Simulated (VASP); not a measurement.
VASP input:

File KPOINTS:
```
Automatic mesh
0
Gamma
9 9 5
0 0 0
```

### INCAR
```
SYSTEM = Ho
PREC = Accurate
ENCUT = 400
EDIFF = 1E-6
NELM = 100
ALGO = Normal
LREAL = .FALSE.
LASPH = .TRUE.
ISMEAR = 1
SIGMA = 0.1
GGA = PE
LMAXMIX = 6
LWAVE = .FALSE.
LCHARG = .FALSE.
ISIF = 2
ICHARG = 11
```

### POSCAR
```
Ho
1
    1.7900000000    -3.1003710000     0.0000000000
    1.7900000000     3.1003710000     0.0000000000
    0.0000000000     0.0000000000     5.6200000000
Ho
2
Direct
  0.3333330000   0.6666670000   0.2500000000
  0.6666670000   0.3333330000   0.7500000000
```

POTCAR, in this order: Ho_3 (PBE.64 set). Program: vasp_std.

What VASP printed:

### standard output
```
 POSCAR found type information on POSCAR Ho
 POSCAR found :  1 types and       2 ions
 Reading from existing POTCAR
 Reading from existing POTCAR
 LDA part: xc-table for (Slater+PW92), standard interpolation
 WARNING: stress and forces are not correct
 POSCAR, INCAR and KPOINTS ok, starting setup
 WAVECAR not read
 WARNING: CHGCAR is incomplete

 -----------------------------------------------------------------------------
|                                                                             |
|     EEEEEEE  RRRRRR   RRRRRR   OOOOOOO  RRRRRR      ###     ###     ###     |
|     E        R     R  R     R  O     O  R     R     ###     ###     ###     |
|     E        R     R  R     R  O     O  R     R     ###     ###     ###     |
|     EEEEE    RRRRRR   RRRRRR   O     O  RRRRRR       #       #       #      |
|     E        R   R    R   R    O     O  R   R                               |
|     E        R    R   R    R   O     O  R    R      ###     ###     ###     |
|     EEEEEEE  R     R  R     R  OOOOOOO  R     R     ###     ###     ###     |
|                                                                             |
|     ICHARG>10                                                               |
|                                                                             |
|       ---->  I REFUSE TO CONTINUE WITH THIS SICK JOB ... BYE!!! <----       |
|                                                                             |
 -----------------------------------------------------------------------------
```

### Question
From input and log, find the fault in this run and mend it.

### Answer
The cause: ICHARG = 11 asks for a fixed density, but there is no CHGCAR. VASP stops with an error: ERROR: charge density could not be read from file CHGCAR for ICHARG>10 ----> I REFUSE TO CONTINUE WITH THIS SICK JOB ... BYE!!! <---- To mend it, run self-consistently first and keep its CHGCAR, or remove ICHARG. The plain static run on this cell (PBE GGA, plane waves, VASP's PBE PAW potentials (set 64)) converges, and its OSZICAR ends with
```
   1 F= -.90247287E+01 E0= -.90252017E+01  d E =0.141903E-02
```

The compound is Ho in the hcp structure. The cell was not relaxed at this level. The 4f electrons are frozen in the core of the lanthanide potential, so the 4f levels and their magnetism are missing from this metal's bands.
